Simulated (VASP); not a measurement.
An input for the unnamed code (written as the equivalent of a VASP run, and not itself run):

Unnamed-code input:
```yaml
crystal:
  lattice:
    - [0.0000000, 3.2382291, 3.2382291]
    - [3.2382291, 0.0000000, 3.2382291]
    - [3.2382291, 3.2382291, 0.0000000]
  atoms:
    - { symbol: Sn, position: [0.0000000, 0.0000000, 0.0000000] }
    - { symbol: Sn, position: [0.2500000, 0.2500000, 0.2500000] }
kpoints:
  mp_grid: { grid: [11, 11, 11] }
hamiltonian:
  xc: lda
  pseudopotentials: { kind: paw }
scf:
  occupations: { method: tetrahedron }
  max_iter: 100
output: { forces: true, stress: true, eigenvalues: true }
```

**Question.** Translate this input to VASP (INCAR, KPOINTS, POSCAR, choice of POTCAR).

**Answer.** Several could match; the one computed here: 
File KPOINTS:
```
Automatic mesh
0
Gamma
11 11 11
0 0 0
```

**INCAR**
```
SYSTEM = Sn
PREC = Accurate; ENCUT = 520; LREAL = .FALSE.
LASPH = .TRUE.
EDIFF = 1E-7; NELM = 100; ALGO = Normal
LMAXMIX = 4
ISMEAR = -5
ISIF = 2
LWAVE = .FALSE.; LCHARG = .TRUE.; LORBIT = 11
NEDOS = 601
```

POSCAR:
```
Sn
1
    0.0000000000     3.2382291178     3.2382291178
    3.2382291178     0.0000000000     3.2382291178
    3.2382291178     3.2382291178     0.0000000000
Sn
2
Direct
  0.0000000000   0.0000000000   0.0000000000
  0.2500000000   0.2500000000   0.2500000000
```

POTCAR, in this order: Sn_d (LDA.64 set). Program: vasp_std.

What does not carry over: each code has its own PAW files, so the cut-off isn't converted (ENCUT is set for VASP's; basis.ecutwfc is left out, and the unnamed code then takes the one that its files recommend); the unnamed code stops its SCF on the density residual and VASP on the energy change (EDIFF); the unnamed code's lda is the Perdew-Wang form, while the LDA potentials of VASP carry Perdew-Zunger's.

The compound is Sn in the diamond structure, grey tin, stable below 13 °C. It was relaxed first.
